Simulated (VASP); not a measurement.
Computed with modified Becke-Johnson potential (mBJ), VASP's PBE PAW potentials (set 64) (plane waves; VASP).

A VASP calculation is set up with these files.

INCAR:
```
SYSTEM=GaP
PREC=Accurate; ENCUT=400; LREAL=.False.
LASPH=.True.
EDIFF=1E-6; NELM=200; ALGO=Normal
LMAXMIX=4; LMIXTAU=.True.
ISMEAR=0; SIGMA=0.05
METAGGA=MBJ
ISIF=0
LWAVE=.False.; LCHARG=.False.; LORBIT=11
```

**KPOINTS**
```
Automatic mesh
0
Gamma
4 6 6
0 0 0
```

KPOINTS_OPT:
```
k-points along high-symmetry lines
15
Line-mode
Reciprocal
  0.000000   0.000000   0.000000 ! GAMMA
  0.500000   0.500000   0.000000 ! S

  0.000000   0.000000   0.000000 ! GAMMA
  0.000000   0.000000   0.500000 ! Z

  0.000000   0.000000   0.000000 ! GAMMA
  0.500000   0.000000   0.000000 ! X

  0.000000   0.000000   0.000000 ! GAMMA
  0.000000   0.500000   0.000000 ! Y

  0.000000   0.000000   0.000000 ! GAMMA
  0.500000   0.000000   0.500000 ! U

  0.000000   0.000000   0.000000 ! GAMMA
  0.000000   0.500000   0.500000 ! T

  0.500000   0.500000   0.000000 ! S
  0.500000   0.500000   0.500000 ! R

  0.000000   0.000000   0.500000 ! Z
  0.500000   0.500000   0.500000 ! R
```

**POSCAR**
```
GaP
1.0
  5.2559927937   0.0000000000   0.0000000000
  0.0000000000   3.7316008518   0.0000000000
  0.0000000000   0.0000000000   3.9224908043
Ga P
2 2
Cart
  0.0215546472   3.7316008518   0.0000000000
  2.6495510441   1.8658004259   1.9612454022
  1.2924435512   3.7316008518   1.9612454022
  3.9204399481   1.8658004259   0.0000000000
```

POTCAR, in this order: Ga_d P (PBE.64 set). Program: vasp_std. Read from the step before: WAVECAR.

The run wrote:

OUTCAR:
```
 ion  position               nearest neighbor table
   1  0.004  0.000  0.000-   4 2.31   4 2.31   3 2.34   3 2.34
   2  0.504  0.500  0.500-   3 2.31   3 2.31   4 2.34   4 2.34
   3  0.246  0.000  0.500-   2 2.31   2 2.31   1 2.34   1 2.34
   4  0.746  0.500  0.000-   1 2.31   1 2.31   2 2.34   2 2.34
  LATTYP: Found a simple orthorhombic cell.
 ALAT       =     3.7316008518
 B/A-ratio  =     1.0511549761
 C/A-ratio  =     1.4085088418
 Subroutine PRICEL returns following result:
  LATTYP: Found a body centered orthorhombic cell.
 ALAT       =     3.7316008518
 B/A-ratio  =     1.0511549761
 C/A-ratio  =     1.4085088418
 Subroutine GETGRP returns: Found  4 space group operations
The static configuration has the point symmetry C_2v.
The dynamic configuration has the point symmetry C_2v.
 Subroutine INISYM returns: Found  4 space group operations
 Subroutine IBZKPT returns following result:
 Found     48 irreducible k-points:

 Following reciprocal coordinates:
            Coordinates               Weight
  0.000000  0.000000  0.000000      1.000000
  0.250000  0.000000  0.000000      2.000000
  0.500000  0.000000  0.000000      1.000000
  0.000000  0.166667  0.000000      2.000000
  0.250000  0.166667  0.000000      4.000000
  0.500000  0.166667  0.000000      2.000000
  0.000000  0.333333  0.000000      2.000000
  0.250000  0.333333  0.000000      4.000000
  0.500000  0.333333  0.000000      2.000000
  0.000000  0.500000  0.000000      1.000000
  0.250000  0.500000  0.000000      2.000000
  0.500000  0.500000  0.000000      1.000000
  0.000000  0.000000  0.166667      2.000000
  0.250000  0.000000  0.166667      4.000000
  0.500000  0.000000  0.166667      2.000000
  0.000000  0.166667  0.166667      4.000000
  0.250000  0.166667  0.166667      8.000000
...
```

File OSZICAR:
```
       N       E                     dE             d eps       ncg     rms          rms(c)
DAV:   1     0.260970047210E+03    0.26097E+03   -0.48398E+00  2790   0.323E+01    0.199E+00
DAV:   2     0.260825133893E+03   -0.14491E+00   -0.29702E+00  2516   0.146E+01    0.492E+00
DAV:   3     0.260970588137E+03    0.14545E+00   -0.14532E-01  2522   0.358E+00    0.436E+00
DAV:   4     0.262225988946E+03    0.12554E+01   -0.18296E-01  2994   0.478E+00    0.244E+00
DAV:   5     0.262662856337E+03    0.43687E+00   -0.15082E-01  2142   0.283E+00    0.163E+00
DAV:   6     0.262977570033E+03    0.31471E+00   -0.25142E-02  2148   0.104E+00    0.847E-01
DAV:   7     0.263143756584E+03    0.16619E+00   -0.64129E-03  2336   0.624E-01    0.300E-01
DAV:   8     0.263157141969E+03    0.13385E-01   -0.41676E-03  2154   0.435E-01    0.166E-01
DAV:   9     0.263048638016E+03   -0.10850E+00   -0.23641E-03  2304   0.476E-01    0.512E-02
DAV:  10     0.263048643093E+03    0.50771E-05   -0.12578E-04  2490   0.751E-02    0.558E-02
DAV:  11     0.263045839935E+03   -0.28032E-02   -0.47135E-06  2190   0.134E-02    0.542E-02
DAV:  12     0.263046053046E+03    0.21311E-03   -0.48004E-06  2010   0.169E-02    0.515E-02
DAV:  13     0.263012902966E+03   -0.33150E-01   -0.12718E-04  3054   0.147E-01    0.109E-01
DAV:  14     0.263005403033E+03   -0.74999E-02   -0.10005E-04  2944   0.118E-01    0.158E-01
DAV:  15     0.263008063514E+03    0.26605E-02   -0.14152E-05  2196   0.359E-02    0.131E-01
DAV:  16     0.263013367075E+03    0.53036E-02   -0.85756E-06  2346   0.243E-02    0.592E-02
DAV:  17     0.263015882089E+03    0.25150E-02   -0.32668E-06  1878   0.136E-02    0.281E-02
DAV:  18     0.263015289574E+03   -0.59252E-03   -0.37704E-07  1188   0.531E-03    0.252E-02
DAV:  19     0.263015538362E+03    0.24879E-03   -0.26330E-06  1824   0.163E-02    0.967E-03
DAV:  20     0.263015800693E+03    0.26233E-03   -0.49535E-07  1146   0.703E-03    0.624E-03
DAV:  21     0.263016001930E+03    0.20124E-03   -0.26686E-07  1164   0.561E-03    0.287E-03
DAV:  22     0.263016339596E+03    0.33767E-03   -0.14348E-07  1140   0.449E-03    0.676E-04
DAV:  23     0.263016147265E+03   -0.19233E-03   -0.59143E-08  1146   0.227E-03    0.225E-04
DAV:  24     0.263016154671E+03    0.74062E-05   -0.25728E-08  1140   0.156E-03    0.551E-04
DAV:  25     0.263016304659E+03    0.14999E-03   -0.76095E-09  1146   0.870E-04    0.137E-03
DAV:  26     0.263016141708E+03   -0.16295E-03   -0.87786E-09  1122   0.847E-04    0.491E-04
DAV:  27     0.263016135773E+03   -0.59345E-05   -0.33616E-09  1146   0.731E-04    0.269E-04
DAV:  28     0.263016099259E+03   -0.36514E-04   -0.11780E-09  1134   0.326E-04    0.114E-04
DAV:  29     0.263016100356E+03    0.10965E-05   -0.62290E-10  1146   0.230E-04    0.100E-04
DAV:  30     0.263016110891E+03    0.10535E-04   -0.57720E-10  1140   0.278E-04    0.220E-05
DAV:  31     0.263016101252E+03   -0.96380E-05   -0.23636E-10  1110   0.150E-04    0.706E-05
DAV:  32     0.263016107154E+03    0.59010E-05   -0.97867E-11  1110   0.849E-05    0.350E-05
DAV:  33     0.263016109771E+03    0.26172E-05   -0.58325E-11  1128   0.601E-05    0.308E-05
DAV:  34     0.263016109516E+03   -0.25489E-06   -0.35372E-11  1116   0.415E-05
   1 F= 0.26301611E+03 E0= 0.26301611E+03  d E =-.414191E-15
       N       E                     dE             ncg
       N       E                     dE             ncg
       N       E                     dE             ncg
```

**OUTCAR**
```
------------------------ aborting loop because EDIFF is reached ----------------------------------------
  volume of cell :       76.93
      direct lattice vectors                 reciprocal lattice vectors
     5.255992794  0.000000000  0.000000000     0.190259013  0.000000000  0.000000000
     0.000000000  3.731600852  0.000000000     0.000000000  0.267981502  0.000000000
     0.000000000  0.000000000  3.922490804     0.000000000  0.000000000  0.254940050
  FREE ENERGIE OF THE ION-ELECTRON SYSTEM (eV)
  ---------------------------------------------------
  free  energy   TOTEN  =       263.0161095158 eV

  energy  without entropy=      263.0161095158  energy(sigma->0) =      263.01610952

     CMBJ =    1.0000

     CMBJA=   -0.0120

     CMBJB=    1.0230

     CMBJE=    0.5000

    CMBJ =    1.2200

 total charge

# of ion       s       p       d       tot
------------------------------------------
    1        0.751   0.758  10.035  11.544
    2        0.751   0.758  10.035  11.544
    3        0.994   1.617   0.000   2.611
    4        0.994   1.617   0.000   2.611
--------------------------------------------------
tot          3.488   4.750  20.071  28.309
```
(Selected blocks of OUTCAR.)

### OUTCAR
```
 val. band max:        5.2245432527   @ k =   0.0000   0.0000   0.0000

 cond. band min:       6.9157126805   @ k =   0.0000   0.0000   0.0000


 Fermi energy:         5.4837839434

 k-point     1 :       0.0000    0.0000    0.0000
  band No.  band energies     occupation
      1      -9.7970      2.00000
      2      -9.6654      2.00000
      3      -9.6536      2.00000
      4      -9.6533      2.00000
      5      -9.5959      2.00000
      6      -9.5733      2.00000
      7      -9.5398      2.00000
      8      -9.4977      2.00000
      9      -9.4903      2.00000
     10      -9.4642      2.00000
     11      -7.5886      2.00000
     12      -4.4031      2.00000
     13      -1.4119      2.00000
     14       1.9038      2.00000
     15       2.5407      2.00000
     16       4.7909      2.00000
     17       5.1527      2.00000
     18       5.2245      2.00000
     19       6.9157      0.00000
     20       7.7835      0.00000
     21       8.2517      0.00000
     22       9.3943      0.00000

 k-point     2 :       0.2500    0.0000    0.0000
  band No.  band energies     occupation
      1      -9.7807      2.00000
      2      -9.6815      2.00000
      3      -9.6557      2.00000
      4      -9.6424      2.00000
      5      -9.6066      2.00000
      6      -9.5857      2.00000
      7      -9.5329      2.00000
      8      -9.5029      2.00000
      9      -9.4864      2.00000
     10      -9.4680      2.00000
     11      -7.2945      2.00000
     12      -5.2563      2.00000
     13      -0.2711      2.00000
     14       2.1896      2.00000
     15       2.8147      2.00000
     16       3.8518      2.00000
     17       4.1112      2.00000
     18       4.6185      2.00000
     19       7.0968      0.00000
     20       8.3831      0.00000
     21       8.7312      0.00000
     22       9.7997      0.00000

 k-point     3 :       0.5000    0.0000    0.0000
  band No.  band energies     occupation
      1      -9.7366      2.00000
...
```

mBJ is a potential without an energy functional, so only the levels count.

The compound is GaP in the zinc blende structure. This cell stands for a (110) film held at an in-plane strain of -3 % and -3 %, computed as a periodic bulk cell without surfaces. The four-atom cell folds an X point of zinc blende's primitive zone onto Γ, so band edges that both lie at Γ here don't show that the gap is direct.
